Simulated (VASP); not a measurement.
# Tm2MgC2 in VASP: further runs

Runs on Tm2MgC2. Level: PBE. Tasks: single point, relaxation of cell and atoms.

All numbers are computed with VASP 6.6.1; they aren't measurements. Logs are shortened: lines on timing, memory, paths and dates and some standing lists are left out, and cuts for length are marked.

## 1. The cell of the first run

It takes space group P6/mmm (No. 191, hexagonal). The conventional cell has a = 5.292 Å, b = 5.292 Å, c = 4.367 Å, α = 90.00°, β = 90.00°, γ = 120.00°. Tm (site symmetry -6m2) has 2 C at 2.18 Å within 2.9 Å. Within 4.0 Å of Mg (site symmetry 6/mmm) lie 6 C at 3.06 Å and 12 Tm at 3.76 Å. Within 2.9 Å of C (site symmetry -6m2) lie 2 Tm at 2.18 Å.

The cell was built from a structure type or drawn by symmetry, and may not be a known phase.

## 2. Single point, PBE

File INCAR:

```
SYSTEM = Tm2MgC2
PREC = Accurate
ENCUT = 600
EDIFF = 1E-6
ISMEAR = 0
SIGMA = 0.2
LREAL = .FALSE.
LASPH = .TRUE.
NELM = 200
ALGO = Normal
ISIF = 2
LWAVE = .FALSE.
LCHARG = .TRUE.
GGA = PE
LELF = .TRUE.
LVHAR = .TRUE.
NBANDS = 22
GGA_COMPAT = .FALSE.
LMAXMIX = 6
```

File KPOINTS:

```
Automatic mesh
0
G
  4 4 3
  0 0 0
```

File POSCAR:

```
Tm2MgC2
1.0
    5.2919526392      0.0000000032      0.0000000000
   -2.6459763224      4.5829654196      0.0000000000
    0.0000000000      0.0000000000      4.3666363249
Tm Mg C
2 1 2
Direct
    0.3333333333      0.6666666667      0.0000000000
    0.6666666667      0.3333333333      0.0000000000
    0.0000000000      0.0000000000      0.5000000000
    0.3333333333      0.6666666667      0.5000000000
    0.6666666667      0.3333333333      0.5000000000
```

Potentials or basis: VASP PAW PBE potentials, release 64 (Tm_3, Mg, C), 4f in core.

On the command line:

```console
cat potpaw_PBE.64/Tm_3/POTCAR potpaw_PBE.64/Mg/POTCAR potpaw_PBE.64/C/POTCAR > POTCAR
mpirun -np 1 vasp_std > vasp.out
```

OUTCAR:

```text
SYSTEM = Tm2MgC2
   PREC = Accurate
   ENCUT = 600
   EDIFF = 1E-6
   ISMEAR = 0
   LREAL = .FALSE.
   LASPH = .TRUE.
   NELM = 200
   ISIF = 2
   GGA = PE

 ion  position               nearest neighbor table
   1  0.333  0.667  0.000-   4 2.18   4 2.18   2 3.06   2 3.06   2 3.06
   2  0.667  0.333  0.000-   5 2.18   5 2.18   1 3.06   1 3.06   1 3.06
   3  0.000  0.000  0.500-
   4  0.333  0.667  0.500-   1 2.18   1 2.18
   5  0.667  0.333  0.500-   2 2.18   2 2.18

  LATTYP: Found a hexagonal cell.
 ALAT       =     5.2919526392
 C/A-ratio  =     0.8251465239

  Lattice vectors:

 A1 = (   5.2919526392,   0.0000000032,   0.0000000000)
 A2 = (  -2.6459763224,   4.5829654196,   0.0000000000)
 A3 = (   0.0000000000,   0.0000000000,   4.3666363249)

Analysis of symmetry for initial positions (statically):
=====================================================================
 Subroutine PRICEL returns:
 Original cell was already a primitive cell.

 Routine SETGRP: Setting up the symmetry group for a
 hexagonal supercell.

 Subroutine GETGRP returns: Found 24 space group operations
 (whereof 24 operations were pure point group operations)
 out of a pool of 24 trial point group operations.

The static configuration has the point symmetry D_6h.

Analysis of symmetry for dynamics (positions and initial velocities):
=====================================================================
 Subroutine PRICEL returns:
 Original cell was already a primitive cell.

 Routine SETGRP: Setting up the symmetry group for a
 hexagonal supercell.

 Subroutine GETGRP returns: Found 24 space group operations
 (whereof 24 operations were pure point group operations)
 out of a pool of 24 trial point group operations.

The dynamic configuration has the point symmetry D_6h.

 Subroutine INISYM returns: Found 24 space group operations
 (whereof 24 operations are pure point group operations),
 and found     1 'primitive' translations

----------------------------------------------------------------------------------------

                                     Primitive cell

  volume of cell :     105.9033

  direct lattice vectors                    reciprocal lattice vectors
     5.291952639  0.000000003  0.000000000     0.188966166  0.109099667  0.000000000
    -2.645976322  4.582965420  0.000000000    -0.000000000  0.218199333  0.000000000
     0.000000000  0.000000000  4.366636325     0.000000000  0.000000000  0.229009225

  length of vectors
     5.291952639  5.291952639  4.366636325     0.218199333  0.218199333  0.229009225

  position of ions in fractional coordinates (direct lattice)
     0.333333333  0.666666667  0.000000000
     0.666666667  0.333333333  0.000000000
     0.000000000  0.000000000  0.500000000
     0.333333333  0.666666667  0.500000000
     0.666666667  0.333333333  0.500000000

  ion indices of the primitive-cell ions
   primitive index   ion index
                 1           1
                 2           2
                 3           3
                 4           4
                 5           5

----------------------------------------------------------------------------------------

 KPOINTS: Automatic mesh

Automatic generation of k-mesh.
 Grid dimensions read from file:
 generate k-points for:    4    4    3

 Generating k-lattice:

  Cartesian coordinates                     Fractional coordinates (reciprocal lattice)
     0.047241541  0.027274917  0.000000000     0.250000000 -0.000000000  0.000000000
    -0.000000000  0.054549833  0.000000000     0.000000000  0.250000000  0.000000000
     0.000000000  0.000000000  0.076336408     0.000000000  0.000000000  0.333333333

  Length of vectors
     0.054549833  0.054549833  0.076336408

  Shift w.r.t. Gamma in fractional coordinates (k-lattice)
     0.000000000  0.000000000  0.000000000

 Subroutine IBZKPT returns following result:
 ===========================================

 Found      8 irreducible k-points:

 Following reciprocal coordinates:
            Coordinates               Weight
  0.000000  0.000000  0.000000      1.000000
  0.250000  0.000000  0.000000      6.000000
  0.500000  0.000000  0.000000      3.000000
  0.250000  0.250000  0.000000      6.000000
  0.000000  0.000000  0.333333      2.000000
  0.250000  0.000000  0.333333     12.000000
  0.500000  0.000000  0.333333      6.000000
  0.250000  0.250000  0.333333     12.000000
   k-points           NKPTS =      8   k-points in BZ     NKDIM =      8   number of bands    NBANDS=     22
   number of dos      NEDOS =    301   number of ions     NIONS =      5
   total plane-waves  NPLWV =  63504
   dimension x,y,z NGX =    42 NGY =   42 NGZ =   36
   dimension x,y,z NGXF=    84 NGYF=   84 NGZF=   72
   ions per type =               2   1   2
   NGX,Y,Z   is equivalent  to a cutoff of  13.19, 13.19, 13.71 a.u.
   NGXF,Y,Z  is equivalent  to a cutoff of  26.39, 26.39, 27.41 a.u.
 SYSTEM =  Tm2MgC2
   PREC   = accura    normal or accurate (medium, high low for compatibility)
   ISTART =      0    job   : 0-new  1-cont  2-samecut
   ICHARG =      2    charge: 1-file 2-atom 10-const
   ISPIN  =      1    spin polarized calculation?
   LNONCOLLINEAR =      F non collinear calculations
   LSORBIT =      F    spin-orbit coupling
   LASPH  =      T    aspherical Exc in radial PAW
   ENCUT  =  600.0 eV  44.10 Ry    6.64 a.u.  10.57 10.57  8.72*2*pi/ulx,y,z
   NELM   =    200;   NELMIN=  2; NELMDL= -5     # of ELM steps
   EDIFF  = 0.1E-05   stopping-criterion for ELM
   LREAL  =      F    real-space projection
   EDIFFG = 0.1E-04   stopping-criterion for IOM
   NSW    =      0    number of steps for IOM
   IBRION =     -1    ionic relax: 0-MD 1-quasi-New 2-CG
   NFREE  =      0    steps in history (QN), initial steepest desc. (CG)
   ISIF   =      2    stress and relaxation
   ISYM   =      2    0-nonsym 1-usesym 2-fastsym
   POTIM  = 0.5000    time-step for ionic-motion
   TEBEG  =    0.0;   TEEND  =   0.0 temperature during run
   PSTRESS=    0.0 pullay stress
   NELECT =      28.0000    total number of electrons
   NUPDOWN=      -1.0000    fix difference up-down
   EMIN   =  10.00;   EMAX   =-10.00  energy-range for DOS
   EFERMI =   0.00;   METHOD = LEGACY
   ISMEAR =     0;   SIGMA  =   0.20  broadening in eV -4-tet -1-fermi 0-gaus
   EFERMI_NEDOS =   21; number of points for ismear=-14 and -15
   IALGO  =     38    algorithm
   IMIX   =      4    mixing-type and parameters
     AMIX     =   0.40;   BMIX     =  1.00
     AMIX_MAG =   1.60;   BMIX_MAG =  1.00
  volume/ion in A,a.u.               =      21.18       142.93
  Fermi-wavevector in a.u.,A,eV,Ry     =   1.050730  1.985591 15.021278  1.104033
  Thomas-Fermi vector in A             =   2.185744
   LORBIT       =      0    0 simple, 1 ext, 2 COOP (PROOUT), +10 PAW based schemes
   GGA     = PE    functional components
   LHFCALC =     F    Hartree Fock is set to
   AEXX    =    0.0000 exact exchange contribution
   IVDW    =     0    specifies the selected vdW correction
   LEPSILON=     F    determine dielectric tensor
   LRPA    =     F    only Hartree local field effects (RPA)
 non-spin polarized calculation
 Gauss-broadening in eV      SIGMA  =   0.20
  energy-cutoff  :      600.00
  volume of cell :      105.90
 maximum number of plane-waves:      3557
   NGX = 21   NGY = 21   NGZ = 17

 number of electron      28.0000000 magnetization

 Free energy of the ion-electron system (eV)
  ---------------------------------------------------
  ext. energy  EPLUGINS =         0.00000000
  ---------------------------------------------------
  free energy    TOTEN  =       -21.58730261 eV

  energy without entropy =      -21.53447100  energy(sigma->0) =      -21.56088681

 E-fermi :   2.3670     XC(G=0):  -9.4739

 val. band max:        2.3392792722   @ k =   0.2500   0.0000   0.0000
 cond. band min:       2.4214469372   @ k =   0.5000   0.0000   0.3333
 fundamental gap:      0.0821676650
 Fermi energy:         2.3670384272

 k-point     1 :       0.0000    0.0000    0.0000
  band No.  band energies     occupation
      1     -22.9327      2.00000
      2     -22.9327      2.00000
      3     -22.4213      2.00000
      4     -22.2793      2.00000
      5     -22.2793      2.00000
      6     -22.2425      2.00000
[... 14 lines left out ...]
     21       5.2624      0.00000
     22       5.2624      0.00000

 k-point     2 :       0.2500    0.0000    0.0000
  band No.  band energies     occupation
      1     -22.9613      2.00000
      2     -22.8684      2.00000
      3     -22.3987      2.00000
      4     -22.3500      2.00000
      5     -22.2654      2.00000
      6     -22.2474      2.00000
[... 14 lines left out ...]
     21       6.0345      0.00000
     22       6.0614      0.00000

 k-point     3 :       0.5000    0.0000    0.0000
  band No.  band energies     occupation
      1     -22.9875      2.00000
      2     -22.7794      2.00000
      3     -22.4452      2.00000
      4     -22.3621      2.00000
      5     -22.3025      2.00000
      6     -22.2178      2.00000
[... 14 lines left out ...]
     21       6.3925      0.00000
     22       7.3808      0.00000

 k-point     4 :       0.2500    0.2500    0.0000
  band No.  band energies     occupation
      1     -23.0035      2.00000
      2     -22.7366      2.00000
      3     -22.4878      2.00000
      4     -22.3621      2.00000
      5     -22.3025      2.00000
      6     -22.2019      2.00000
[... 14 lines left out ...]
     21       5.4876      0.00000
     22       5.8497      0.00000

 k-point     5 :       0.0000    0.0000    0.3333
  band No.  band energies     occupation
      1     -22.9280      2.00000
      2     -22.9280      2.00000
      3     -22.4796      2.00000
      4     -22.2857      2.00000
      5     -22.2760      2.00000
      6     -22.2760      2.00000
[... 14 lines left out ...]
     21       7.2683      0.00000
     22       7.2688      0.00000

 k-point     6 :       0.2500    0.0000    0.3333
  band No.  band energies     occupation
      1     -22.9564      2.00000
      2     -22.8636      2.00000
      3     -22.4550      2.00000
      4     -22.3464      2.00000
      5     -22.3106      2.00000
      6     -22.2442      2.00000
[... 14 lines left out ...]
     21       7.1588      0.00000
     22       7.4105      0.00000

 k-point     7 :       0.5000    0.0000    0.3333
  band No.  band energies     occupation
      1     -22.9825      2.00000
      2     -22.7745      2.00000
      3     -22.4417      2.00000
      4     -22.4150      2.00000
      5     -22.3507      2.00000
      6     -22.2148      2.00000
[... 14 lines left out ...]
     21       7.2129      0.00000
     22       7.6416      0.00000

 k-point     8 :       0.2500    0.2500    0.3333
  band No.  band energies     occupation
      1     -22.9983      2.00000
      2     -22.7322      2.00000
      3     -22.4840      2.00000
      4     -22.4152      2.00000
      5     -22.3507      2.00000
      6     -22.1989      2.00000
[... 14 lines left out ...]
     21       6.3401      0.00000
     22       7.6187      0.00000

------------------------ aborting loop because EDIFF is reached ----------------------------------------

  FORCE on cell =-STRESS in cart. coord.  units (eV):
  Direction    XX          YY          ZZ          XY          YZ          ZX
  --------------------------------------------------------------------------------------
  -------------------------------------------------------------------------------------
  Total        0.3156311      0.3156311      1.1196596     -0.0000000      0.0000000      0.0000000
  in kB        4.7750818      4.7750818     16.9389717     -0.0000000      0.0000000      0.0000000
  external PRESSURE =       8.8297118 kB  Pullay stress =       0.0000000 kB

 VOLUME and BASIS-vectors are now :
 -----------------------------------------------------------------------------
  energy-cutoff  :      600.00
  volume of cell :      105.90
      direct lattice vectors                 reciprocal lattice vectors
     5.291952639  0.000000003  0.000000000     0.188966166  0.109099667  0.000000000
    -2.645976322  4.582965420  0.000000000    -0.000000000  0.218199333  0.000000000
     0.000000000  0.000000000  4.366636325     0.000000000  0.000000000  0.229009225

 POSITION                                       TOTAL-FORCE (eV/Angst)
 -----------------------------------------------------------------------------------
     -0.00000      3.05531      0.00000        -0.000000     -0.000000     -0.000000
      2.64598      1.52766      0.00000         0.000000     -0.000000     -0.000000
      0.00000      0.00000      2.18332         0.000000     -0.000000     -0.000000
     -0.00000      3.05531      2.18332         0.000000     -0.000000     -0.000000
      2.64598      1.52766      2.18332        -0.000000      0.000000      0.000000
 -----------------------------------------------------------------------------------
    total drift:                               -0.000000      0.000000      0.000000

  FREE ENERGIE OF THE ION-ELECTRON SYSTEM (eV)
  ---------------------------------------------------
  free  energy   TOTEN  =       -21.5873026119 eV

  energy  without entropy=      -21.5344709992  energy(sigma->0) =      -21.56088681
```

It took 28 s on 1 thread of Intel Xeon Platinum 8259CL at 2.50GHz (Skylake/Cascade Lake), shared host; peak memory 0.25 GiB.

What came out:

```
Free energy            : -21.5873 eV
Pressure               : 0.9 GPa
Band gap on the k mesh : zero (bands 14 and 15 overlap by 1.65 eV)
```

Levels at points of the mesh, in eV from the Fermi level:
| k point | band 9 | band 10 | band 11 | band 12 | band 13 | band 14 | band 15 | band 16 | band 17 | band 18 |
| --- | --- | --- | --- | --- | --- | --- | --- | --- | --- | --- |
| (0.00, 0.00, 0.00) | -3.20 | -1.58 | -1.58 | -0.75 | -0.75 | 0.16 | 1.50 | 1.95 | 1.95 | 2.45 |
| (0.50, 0.00, 0.00) | -3.31 | -2.22 | -1.12 | -0.17 | 0.54 | 0.58 | 0.88 | 1.12 | 1.17 | 1.43 |

Caveat: the k points lie up to 0.48 Å⁻¹ apart, too coarse for converged energies and pressures of a metal; spin-orbit coupling is left out, which moves the levels of the heavy elements; the 4f electrons are frozen in the core, so they carry no moment and show no levels.

## 3. Single point, PBE

This run uses another cell than the first one, of 30.49 Å³/atom.

INCAR is that of step 2.

File KPOINTS:

```
regular mesh
0
G
  4 4 3
  0 0 0
```

File POSCAR:

```
Tm2MgC2
1.0
    5.6775307373     -0.0000000038      0.0000000000
   -2.8387653653      4.9168858512      0.0000000000
    0.0000000000      0.0000000000      5.4614184204
Tm Mg C
2 1 2
Direct
    0.3333333333      0.6666666667      0.5000000000
    0.6666666667      0.3333333333      0.5000000000
    0.0000000000      0.0000000000      0.5000000000
    0.0000000000      0.0000000000      0.1164866138
    0.0000000000      0.0000000000      0.8835133862
```

Potentials or basis: VASP PAW PBE potentials, release 64 (Tm_3, Mg, C), 4f in core.

On the command line:

```console
cat potpaw_PBE.64/Tm_3/POTCAR potpaw_PBE.64/Mg/POTCAR potpaw_PBE.64/C/POTCAR > POTCAR
mpirun -np 1 vasp_std > vasp.out
```

It took 46 s on 1 thread of Intel Xeon Platinum 8259CL at 2.50GHz (Skylake/Cascade Lake), shared host; peak memory 0.33 GiB.

Results (log left out):

```
Free energy            : -22.1906 eV
Pressure               : 0.2 GPa
Largest force          : 0.132 eV/Å
Band gap on the k mesh : zero (bands 14 and 15 overlap by 0.26 eV)
```

Forces in eV/Å, atoms in the order of the input:
```
Tm   0.000  0.000  0.000
Tm   0.000  0.000  0.000
Mg   0.000  0.000  0.000
C    0.000  0.000  0.132
C    0.000  0.000 -0.132
```

Stress tensor (GPa, compression positive):
```
 0.43  0.00  0.00
 0.00  0.43  0.00
 0.00  0.00 -0.15
```

Levels at points of the mesh, in eV from the Fermi level:
```tsv
k point	band 11	band 12	band 13	band 14	band 15	band 16	band 17	band 18
(0.00, 0.00, 0.00)	-3.09	-1.81	-0.29	0.30	0.30	0.73	0.73	0.84
(0.50, 0.00, 0.00)	-3.08	-1.39	-1.28	0.07	0.17	0.45	0.63	0.97
```

Caveat: the k points lie up to 0.38 Å⁻¹ apart; spin-orbit coupling is left out, which moves the levels of the heavy elements; the 4f electrons are frozen in the core, so they carry no moment and show no levels.

## 4. Single point, PBE

This run uses another cell than the first one, of 21.10 Å³/atom.

File INCAR:

```
PREC     = Accurate       # precision mode
ENCUT    = 600            # plane-wave cutoff, eV
EDIFF    = 1E-6           # SCF threshold, eV
ISMEAR   = 0              # smearing method
SIGMA    = 0.2            # smearing width, eV
LREAL    = F              # projectors in reciprocal space
LASPH    = T              # aspherical terms in the spheres
NELM     = 200            # most SCF steps
ALGO     = Normal         # electronic algorithm
ISIF     = 2              # what is computed and relaxed
LWAVE    = F              # write WAVECAR
LCHARG   = F              # write CHGCAR
GGA      = PE             # functional
NBANDS   = 22             # bands
GGA_COMPAT= F            
LMAXMIX  = 6              # l up to which the mixer works
```

File KPOINTS:

```
regular mesh
0
Gamma
  4 4 4
```

File POSCAR:

```
Tm2MgC2
1.0
    5.1911401743      0.0000000000      0.0000000000
   -2.5955700872      4.4956592656      0.0000000000
    0.0000000000      0.0000000000      4.5210525399
Tm Mg C
2 1 2
Direct
    0.3333333333      0.6666666667      0.7328805489
    0.6666666667      0.3333333333      0.7328805489
    0.0000000000      0.0000000000      0.2295556450
    0.3333333333      0.6666666667      0.2327551586
    0.6666666667      0.3333333333      0.2327551586
```

On the command line:

```console
cat potpaw_PBE.64/Tm_3/POTCAR potpaw_PBE.64/Mg/POTCAR potpaw_PBE.64/C/POTCAR > POTCAR
mpirun -np 1 vasp_std > vasp.out
```

Wall time 38 s (1 thread of Intel Xeon Platinum 8259CL at 2.50GHz (Skylake/Cascade Lake), shared host); peak memory 0.25 GiB.

The run converged. Its results:

```yaml
Free_energy: -21.5276 eV
Pressure: 0.5 GPa
Largest_force: 0.017 eV/Å
Band_gap_on_the_k_mesh: zero (bands 14 and 15 overlap by 1.19 eV)
```

Forces on the atoms (eV/Å):
```
Tm   0.000  0.000 -0.006
Tm   0.000  0.000 -0.006
Mg   0.000  0.000  0.017
C    0.000  0.000 -0.003
C    0.000  0.000 -0.003
```

Stress tensor (GPa, compression positive):
```
-0.25  0.00  0.00
 0.00 -0.25  0.00
 0.00  0.00  1.91
```

Levels at points of the mesh, in eV from the Fermi level:
```csv
k point,band 12,band 13,band 14,band 15,band 16,band 17
"(0.00, 0.00, 0.00)",-0.63,-0.63,-0.27,1.31,1.82,1.82
"(0.50, 0.00, 0.00)",-0.16,0.18,0.25,0.86,1.25,1.26
"(0.00, 0.00, 0.50)",-2.05,-1.81,-0.69,-0.69,0.83,1.25
"(0.50, 0.00, 0.50)",-2.59,-0.99,-0.32,-0.25,0.59,0.72
```

Caveat: spin-orbit coupling is left out, which moves the levels of the heavy elements; the 4f electrons are frozen in the core, so they carry no moment and show no levels. Spin polarisation is off, so any magnetic state and its effect on volume and gap are missing.

(Part 1 of 2 ends here.)
